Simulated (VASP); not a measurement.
Output of a VASP run:

OUTCAR:
```
 ion  position               nearest neighbor table
   1  0.000  0.500  0.348-   5 2.54   6 2.60   6 2.60   6 2.60   6 2.60   2 3.66   2 3.66   2 3.66
                             2 3.66
   2  0.500  0.000  0.449-   6 2.51   5 2.60   5 2.60   5 2.60   5 2.60   8 2.65   1 3.66   1 3.66
                             1 3.66   1 3.66   3 3.69   3 3.69   3 3.69   3 3.69
   3  0.000  0.500  0.551-   7 2.51   8 2.60   8 2.60   8 2.60   8 2.60   5 2.65   4 3.66   4 3.66
                             4 3.66   4 3.66   2 3.69   2 3.69   2 3.69   2 3.69
   4  0.500  0.000  0.652-   8 2.54   7 2.60   7 2.60   7 2.60   7 2.60   3 3.66   3 3.66   3 3.66
                             3 3.66
   5  0.000  0.500  0.448-   1 2.54   2 2.60   2 2.60   2 2.60   2 2.60   3 2.65
   6  0.500  0.000  0.351-   2 2.51   1 2.60   1 2.60   1 2.60   1 2.60
   7  0.000  0.500  0.649-   3 2.51   4 2.60   4 2.60   4 2.60   4 2.60
   8  0.500  0.000  0.552-   4 2.54   3 2.60   3 2.60   3 2.60   3 2.60   2 2.65
  LATTYP: Found a simple tetragonal cell.
 ALAT       =     3.6806099520
 C/A-ratio  =     6.9395130447
 Subroutine PRICEL returns:
 Original cell was already a primitive cell.
 Subroutine GETGRP returns: Found 16 space group operations
The static configuration has the point symmetry D_2d.
 The point group associated with its full space group is D_4h.
The dynamic configuration has the point symmetry D_2d.
 Subroutine INISYM returns: Found 16 space group operations
 Subroutine IBZKPT returns following result:
 Found     10 irreducible k-points:

 Following reciprocal coordinates:
            Coordinates               Weight
  0.000000  0.000000  0.000000      1.000000
  0.166667  0.000000  0.000000      4.000000
  0.333333  0.000000  0.000000      4.000000
  0.500000  0.000000  0.000000      2.000000
  0.166667  0.166667  0.000000      4.000000
  0.333333  0.166667  0.000000      8.000000
  0.500000  0.166667  0.000000      4.000000
  0.333333  0.333333  0.000000      4.000000
  0.500000  0.333333  0.000000      4.000000
  0.500000  0.500000  0.000000      1.000000
   k-points           NKPTS =     10   k-points in BZ     NKDIM =     10   number of bands    NBANDS=     38
   number of dos      NEDOS =    301   number of ions     NIONS =      8
   total plane-waves  NPLWV =  56000
   dimension x,y,z NGX =    20 NGY =   20 NGZ =  140
   dimension x,y,z NGXF=    40 NGYF=   40 NGZF=  280
   ions per type =               4   4
   PREC   = normal    normal or accurate (medium, high low for compatibility)
   ISTART =      1    job   : 0-new  1-cont  2-samecut
   ICHARG =      0    charge: 1-file 2-atom 10-const
   ISPIN  =      1    spin polarized calculation?
   LNONCOLLINEAR =      F non collinear calculations
   LSORBIT =      F    spin-orbit coupling
   INIWAV =      1    electr: 0-lowe 1-rand  2-diag
   ENCUT  =  450.0 eV  33.07 Ry    5.75 a.u.   6.37  6.37 44.18*2*pi/ulx,y,z
   NELM   =    100;   NELMIN=  4; NELMDL=  0     # of ELM steps
   EDIFF  = 0.1E-05   stopping-criterion for ELM
   LREAL  =      F    real-space projection
   NLSPLINE    = F    spline interpolate recip. space projectors
   LMAXMIX     =    4 max onsite mixed and CHGCAR
   VOSKOWN=      0    Vosko Wilk Nusair interpolation
   EDIFFG = 0.1E-04   stopping-criterion for IOM
   NSW    =      0    number of steps for IOM
   NBLOCK =      1;   KBLOCK =      1    inner block; outer block
   IBRION =     -1    ionic relax: 0-MD 1-quasi-New 2-CG
   NFREE  =      0    steps in history (QN), initial steepest desc. (CG)
   ISIF   =      2    stress and relaxation
   ISYM   =      2    0-nonsym 1-usesym 2-fastsym
   TEIN   =    0.0    initial temperature
   TEBEG  =    0.0;   TEEND  =   0.0 temperature during run
   SMASS  =  -3.00    Nose mass-parameter (am)
   PSTRESS=    0.0 pullay stress
   NELECT =      64.0000    total number of electrons
   EFERMI =   0.00;   METHOD = LEGACY
   ISMEAR =     0;   SIGMA  =   0.05  broadening in eV -4-tet -1-fermi 0-gaus
   IALGO  =     38    algorithm
   LDIAG  =      T    sub-space diagonalisation (order eigenvalues)
   IMIX   =      4    mixing-type and parameters
     AMIX     =   0.40;   BMIX     =  1.00
     AMIX_MAG =   1.60;   BMIX_MAG =  1.00
     AMIN     =   0.10
   GGA     = PE    functional components
   VOSKOWN =     0    Vosko Wilk Nusair interpolation
...
```

OSZICAR:
```
       N       E                     dE             d eps       ncg     rms          rms(c)
DAV:   1    -0.473831473365E+02   -0.47383E+02   -0.96223E-05   904   0.473E-02    0.301E-02
DAV:   2    -0.473831406811E+02    0.66554E-05   -0.63543E-05   908   0.418E-02    0.857E-03
DAV:   3    -0.473831405697E+02    0.11140E-06   -0.48409E-06   762   0.107E-02    0.300E-03
DAV:   4    -0.473831405642E+02    0.54297E-08   -0.86010E-07   530   0.478E-03
   1 F= -.47383141E+02 E0= -.47383141E+02  d E =-.223639E-22
```

### OUTCAR
```
------------------------ aborting loop because EDIFF is reached ----------------------------------------
  FORCE on cell =-STRESS in cart. coord.  units (eV):
  Direction    XX          YY          ZZ          XY          YZ          ZX
  --------------------------------------------------------------------------------------
  Total       -3.2725406     -3.2725406     -0.8615492      0.0000000      0.0000000     -0.0000000
  in kB      -15.1533008    -15.1533008     -3.9893513      0.0000000      0.0000000     -0.0000000
  external PRESSURE =     -11.4319843 kB  Pullay stress =       0.0000000 kB
  volume of cell :      346.01
      direct lattice vectors                 reciprocal lattice vectors
     3.680609952  0.000000000  0.000000000     0.271694098  0.000000000  0.000000000
     0.000000000  3.680609952  0.000000000     0.000000000  0.271694098  0.000000000
     0.000000000  0.000000000 25.541640774     0.000000000  0.000000000  0.039151753
 POSITION                                       TOTAL-FORCE (eV/Angst)
 -----------------------------------------------------------------------------------
      0.00000      1.84030      8.89495        -0.000000     -0.000000      0.005454
      1.84030      0.00000     11.46427         0.000000     -0.000000     -0.002093
      0.00000      1.84030     14.07737        -0.000000     -0.000000      0.002093
      1.84030      0.00000     16.64670         0.000000     -0.000000     -0.005454
      0.00000      1.84030     11.43099         0.000000      0.000000     -0.004455
      1.84030      0.00000      8.95366         0.000000     -0.000000      0.021321
      0.00000      1.84030     16.58798        -0.000000     -0.000000     -0.021321
      1.84030      0.00000     14.11065        -0.000000     -0.000000      0.004455
 -----------------------------------------------------------------------------------
    total drift:                                0.000000      0.000000     -0.000000
  FREE ENERGIE OF THE ION-ELECTRON SYSTEM (eV)
  ---------------------------------------------------
  free  energy   TOTEN  =       -47.3831405642 eV

  energy  without entropy=      -47.3831405642  energy(sigma->0) =      -47.38314056

 total charge

# of ion       s       p       d       tot
------------------------------------------
    1        2.012   5.784   0.233   8.029
    2        2.015   5.805   0.249   8.069
    3        2.015   5.805   0.249   8.069
    4        2.012   5.784   0.233   8.029
    5        1.561   3.412   0.000   4.974
    6        1.563   3.389   0.000   4.951
    7        1.563   3.389   0.000   4.951
    8        1.561   3.412   0.000   4.974
--------------------------------------------------
tot         14.302  36.780   0.963  52.046
```
(Selected blocks of OUTCAR.)

### POSCAR
```
SrO(100) slab
1
    3.6806099520     0.0000000000     0.0000000000
    0.0000000000     3.6806099520     0.0000000000
    0.0000000000     0.0000000000    25.5416407742
Sr O
4 4
Direct
  0.0000000000   0.5000000000   0.3482527102
  0.5000000000   0.0000000000   0.4488461069
  0.0000000000   0.5000000000   0.5511538931
  0.5000000000   0.0000000000   0.6517472898
  1.0000000000   0.5000000000   0.4475432823
  0.5000000000   0.0000000000   0.3505515464
  0.0000000000   0.5000000000   0.6494484536
  0.5000000000   0.0000000000   0.5524567177
```

Q: Write an INCAR and KPOINTS that could have produced this output.

A: Several could match; the one computed here: the input of the run itself, PBE GGA, plane waves, VASP's PBE PAW potentials (set 64).

**KPOINTS**
```
Automatic mesh
0
Gamma
6 6 1
0 0 0
```

### INCAR
```
! general
SYSTEM  = SrO(100) slab
PREC    = Normal
ENCUT   = 450   ! plane-wave cut-off (eV)
LREAL   = .FALSE.   ! projection in real space or not
LASPH   = .TRUE.   ! aspherical one-centre terms

! electronic loop
EDIFF   = 1E-6   ! SCF stop (eV)
NELM    = 100
NELMIN  = 4
ALGO    = Normal   ! blocked Davidson
LMAXMIX = 4

! smearing
ISMEAR  = 0   ! Gaussian
SIGMA   = 0.05   ! width (eV)

! functional
GGA     = PE   ! PBE

! output
LWAVE   = .FALSE.
LCHARG  = .FALSE.
LORBIT  = 11
LVHAR   = .TRUE.

! other
LDIPOL  = .TRUE.
IDIPOL  = 3
DIPOL   = 0.5 0.5 0.5
```

POTCAR, in this order: Sr_sv O (PBE.64 set). Program: vasp_std. Read from the step before: WAVECAR.

At this cut-off the stress carries a Pulay error, which pulls relaxed volumes low.

The cell is a thin slab with vacuum, built from SrO (rock salt): (100) face.
